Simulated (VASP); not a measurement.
# YSi2Pd2 (I4/mmm) in VASP: single point with PBEsol

Aim: the single point of YSi2Pd2 with PBEsol.

Everything below comes from runs of VASP 6.6.1. Logs are shortened: lines on timing, memory, paths and dates and some standing lists are left out, and cuts for length are marked.

### Step 1. The cell of the first run

Symmetry: I4/mmm, No. 139, tetragonal system. Conventional cell: a = 4.195 Å, b = 4.195 Å, c = 9.675 Å, α = 90.00°, β = 90.00°, γ = 90.00°. Within 4.2 Å of Y (site symmetry 4/mmm) lie 8 Pd at 3.20 Å and 10 Si at 3.20 to 3.63 Å and 4 Y at 4.20 Å. Within 3.3 Å of Pd (site symmetry -4m2) lie 4 Si at 2.42 Å and 4 Pd at 2.97 Å and 4 Y at 3.20 Å. Within 3.3 Å of Si (site symmetry 4mm) lie 1 Si at 2.42 Å and 4 Pd at 2.42 Å and 4 Y at 3.20 Å.

### Step 2. Single point, PBEsol

POSCAR

```
YSi2Pd2
1.0
    0.0000000000      4.1954432500      0.0000000000
    4.1954432500      0.0000000000      0.0000000000
    2.0977211300      2.0977211300     -4.8375827500
Y Pd Si
1 2 2
Direct
    0.0000000000      0.0000000000      0.0000000000
    0.7500000000      0.2500000000      0.5000000000
    0.2500000000      0.7500000000      0.5000000000
    0.3750000000      0.3750000000      0.2500000000
    0.6250000000      0.6250000000      0.7500000000
```

INCAR.step1

```
ALGO = Fast
EDIFF = 1E-6
ENCUT = 520
GGA = PS
ISIF = 2
ISMEAR = -1
LASPH = T
LCHARG = T
LMAXMIX = 4
LREAL = F
LWAVE = F
NBANDS = 28
NELM = 100
PREC = Accurate
SIGMA = 0.1
```

KPOINTS.step1

```
k-points
0
Gamma
  9 9 9
```

INCAR.step2

```
ALGO = Fast
EDIFF = 1E-6
ENCUT = 520
GGA = PS
ICHARG = 11
ISIF = 2
ISMEAR = -5
LASPH = T
LCHARG = F
LMAXMIX = 4
LORBIT = 11
LREAL = F
LWAVE = F
NEDOS = 2001
NELM = 100
PREC = Accurate
SIGMA = 0.1
```

KPOINTS.step2

```
k-points
0
Gamma
  14 14 14
```

Potentials or basis: VASP PAW PBE potentials, release 64 (Y_sv, Pd, Si).

Started as:

```sh
cat potpaw_PBE.64/Y_sv/POTCAR potpaw_PBE.64/Pd/POTCAR potpaw_PBE.64/Si/POTCAR > POTCAR
cp INCAR.step1 INCAR
cp KPOINTS.step1 KPOINTS
mpirun -np 1 vasp_std > vasp.out
cp INCAR.step2 INCAR
cp KPOINTS.step2 KPOINTS
mpirun -np 1 vasp_std > vasp.out
```

OUTCAR:

```text
EDIFF = 1E-6
   ENCUT = 520
   GGA = PS
   ICHARG = 11
   ISIF = 2
   ISMEAR = -5
   LASPH = T
   LORBIT = 11
   LREAL = F
   NELM = 100
   PREC = Accurate

 ion  position               nearest neighbor table
   1  0.000  0.000  0.000-   2 3.20   3 3.20   2 3.20   3 3.20   2 3.20   3 3.20   2 3.20   3 3.20
                             4 3.20   5 3.20   5 3.20   4 3.20   5 3.20   4 3.20   5 3.20   4 3.20
   2  0.750  0.250  0.500-   4 2.42   5 2.42   4 2.42   5 2.42   3 2.97   3 2.97   3 2.97   3 2.97
                             1 3.20   1 3.20   1 3.20   1 3.20
   3  0.250  0.750  0.500-   4 2.42   5 2.42   4 2.42   5 2.42   2 2.97   2 2.97   2 2.97   2 2.97
                             1 3.20   1 3.20   1 3.20   1 3.20
   4  0.375  0.375  0.250-   5 2.42   3 2.42   2 2.42   3 2.42   2 2.42   1 3.20   1 3.20   1 3.20
                             1 3.20   1 3.63
   5  0.625  0.625  0.750-   4 2.42   3 2.42   2 2.42   2 2.42   3 2.42   1 3.20   1 3.20   1 3.20
                             1 3.20   1 3.63

  LATTYP: Found a body centered tetragonal cell.
 ALAT       =     4.1954432500
 C/A-ratio  =     2.3061128285

  Lattice vectors:

 A1 = (  -2.0977211300,   2.0977221200,   4.8375827500)
 A2 = (   2.0977221200,  -2.0977211300,   4.8375827500)
 A3 = (   2.0977211300,   2.0977211300,  -4.8375827500)

Analysis of symmetry for initial positions (statically):
=====================================================================
 Subroutine PRICEL returns:
 Original cell was already a primitive cell.

 Routine SETGRP: Setting up the symmetry group for a
 body centered tetragonal supercell.

 Subroutine GETGRP returns: Found 16 space group operations
 (whereof 16 operations were pure point group operations)
 out of a pool of 16 trial point group operations.

The static configuration has the point symmetry D_4h.

Analysis of symmetry for dynamics (positions and initial velocities):
=====================================================================
 Subroutine PRICEL returns:
 Original cell was already a primitive cell.

 Routine SETGRP: Setting up the symmetry group for a
 body centered tetragonal supercell.

 Subroutine GETGRP returns: Found 16 space group operations
 (whereof 16 operations were pure point group operations)
 out of a pool of 16 trial point group operations.

The dynamic configuration has the point symmetry D_4h.

 Subroutine INISYM returns: Found 16 space group operations
 (whereof 16 operations are pure point group operations),
 and found     1 'primitive' translations

----------------------------------------------------------------------------------------
[... 117 lines left out ...]
   EFERMI_NEDOS =   21; number of points for ismear=-14 and -15
   IALGO  =     68    algorithm
   IMIX   =      4    mixing-type and parameters
     AMIX     =   0.40;   BMIX     =  1.00
     AMIX_MAG =   1.60;   BMIX_MAG =  1.00
  volume/ion in A,a.u.               =      17.03       114.92
  Fermi-wavevector in a.u.,A,eV,Ry     =   1.261929  2.384700 21.666807  1.592465
  Thomas-Fermi vector in A             =   2.395363
   LORBIT       =     11    0 simple, 1 ext, 2 COOP (PROOUT), +10 PAW based schemes
   GGA     = PS    functional components
   LHFCALC =     F    Hartree Fock is set to
   AEXX    =    0.0000 exact exchange contribution
   IVDW    =     0    specifies the selected vdW correction
   LEPSILON=     F    determine dielectric tensor
   LRPA    =     F    only Hartree local field effects (RPA)
 non-spin polarized calculation
 RMM-DIIS sequential band-by-band and
 Fermi weights with tetrahedron method with Bloechl corrections
  energy-cutoff  :      520.00
  volume of cell :       85.15
 maximum number of plane-waves:      2308

 number of electron      38.9999996 magnetization

 Free energy of the ion-electron system (eV)
  ---------------------------------------------------
  ext. energy  EPLUGINS =         0.00000000
  ---------------------------------------------------
  free energy    TOTEN  =       -35.25078291 eV

  energy without entropy =      -35.25078291  energy(sigma->0) =      -35.25078291

 E-fermi :   8.1705     XC(G=0): -11.6521

 val. band max:        8.2412616105   @ k =  -0.1429  -0.4286   0.2143
 cond. band min:       8.1439893958   @ k =  -0.2143   0.2143   0.0000
 fundamental gap:     -0.0972722147
 Fermi energy:         8.1705389521

 k-point     1 :       0.0000    0.0000    0.0000
  band No.  band energies     occupation
      1     -34.3255      2.00000
      2     -14.3799      2.00000
      3     -14.3150      2.00000
      4     -14.3150      2.00000
      5      -2.5878      2.00000
      6       0.3008      2.00000
[... 613 lines left out ...]
     22      10.7486      0.00000
     23      11.1633      0.00000

 [... further k-points ...]

------------------------ aborting loop because EDIFF is reached ----------------------------------------

  FORCE on cell =-STRESS in cart. coord.  units (eV):
  Direction    XX          YY          ZZ          XY          YZ          ZX
  --------------------------------------------------------------------------------------
  -------------------------------------------------------------------------------------
  Total       -0.9090260     -0.9090260     -0.4919258     -0.0000000     -0.0000001     -0.0000001
  in kB      -17.1042006    -17.1042006     -9.2560583     -0.0000000     -0.0000009     -0.0000009
  external PRESSURE =     -14.4881532 kB  Pullay stress =       0.0000000 kB

 VOLUME and BASIS-vectors are now :
 -----------------------------------------------------------------------------
  energy-cutoff  :      520.00
  volume of cell :       85.15
      direct lattice vectors                 reciprocal lattice vectors
     0.000000000  4.195443250  0.000000000     0.000000000  0.238353838  0.103357381
     4.195443250  0.000000000  0.000000000     0.238353838  0.000000000  0.103357381
     2.097721130  2.097721130 -4.837582750     0.000000000  0.000000000 -0.206714810

 POSITION                                       TOTAL-FORCE (eV/Angst)
 -----------------------------------------------------------------------------------
      0.00000      0.00000      0.00000         0.000000      0.000000      0.000000
      2.09772      4.19544     -2.41879        -0.000000      0.000000      0.000000
      4.19544      2.09772     -2.41879         0.000000     -0.000000      0.000000
      2.09772      2.09772     -1.20940         0.000000      0.000000      0.816486
      4.19544      4.19544     -3.62819        -0.000000     -0.000000     -0.816486
 -----------------------------------------------------------------------------------
    total drift:                                0.000000     -0.000000      0.000000

  FREE ENERGIE OF THE ION-ELECTRON SYSTEM (eV)
  ---------------------------------------------------
  free  energy   TOTEN  =       -35.2507829066 eV

  energy  without entropy=      -35.2507829066  energy(sigma->0) =      -35.25078291

 total charge

# of ion       s       p       d       f       tot
--------------------------------------------------
    1        2.158   6.315   0.932   0.033   9.438
    2        0.537   0.665   8.588   0.000   9.790
    3        0.537   0.665   8.588   0.000   9.790
    4        0.745   0.879   0.000   0.000   1.624
    5        0.745   0.879   0.000   0.000   1.624
--------------------------------------------------
tot          4.722   9.404  18.107   0.033  32.266
```

OSZICAR.step1:

```text
N       E                     dE             d eps       ncg     rms          rms(c)
DAV:   1     0.188160636516E+03    0.18816E+03   -0.18590E+04  4200   0.131E+03
DAV:   2    -0.280921515125E+02   -0.21625E+03   -0.20829E+03  4540   0.289E+02
DAV:   3    -0.371895596579E+02   -0.90974E+01   -0.89736E+01  6072   0.505E+01
DAV:   4    -0.373911718167E+02   -0.20161E+00   -0.20102E+00  5980   0.666E+00
DAV:   5    -0.373947723993E+02   -0.36006E-02   -0.36001E-02  5488   0.791E-01    0.304E+01
RMM:   6    -0.357314394378E+02    0.16633E+01   -0.70876E+00  4408   0.138E+01    0.175E+01
RMM:   7    -0.353999778501E+02    0.33146E+00   -0.19622E+00  5306   0.726E+00    0.119E+01
RMM:   8    -0.353071360056E+02    0.92842E-01   -0.89054E-01  5791   0.465E+00    0.354E+00
RMM:   9    -0.352861409277E+02    0.20995E-01   -0.16979E-01  5453   0.174E+00    0.868E-01
RMM:  10    -0.352878337547E+02   -0.16928E-02   -0.45438E-02  6312   0.780E-01    0.393E-01
RMM:  11    -0.352885035837E+02   -0.66983E-03   -0.10393E-02  6607   0.399E-01    0.194E-01
RMM:  12    -0.352886626856E+02   -0.15910E-03   -0.26649E-03  6437   0.228E-01    0.763E-02
RMM:  13    -0.352886350884E+02    0.27597E-04   -0.83102E-04  6326   0.137E-01    0.222E-02
RMM:  14    -0.352886691972E+02   -0.34109E-04   -0.33241E-04  7049   0.687E-02    0.200E-02
RMM:  15    -0.352886799493E+02   -0.10752E-04   -0.84623E-05  7043   0.294E-02    0.164E-02
RMM:  16    -0.352886825825E+02   -0.26331E-05   -0.21825E-05  5661   0.139E-02    0.141E-02
RMM:  17    -0.352886832616E+02   -0.67919E-06   -0.64607E-06  4470   0.802E-03
   1 F= -.35288683E+02 E0= -.35252710E+02  d E =-.719464E-01
```

Wall time 5.8 min (1 thread of AMD EPYC 9R45 (Zen 5), shared host); peak memory 0.59 GiB.

Results:

| Property | Result |
| --- | --- |
| Valence electrons inside the program's atomic spheres | Y 9.44; Pd 9.79; Si 1.62 |

Caveat: the PAW data sets were made with another functional, which shifts forces and pressure a little.
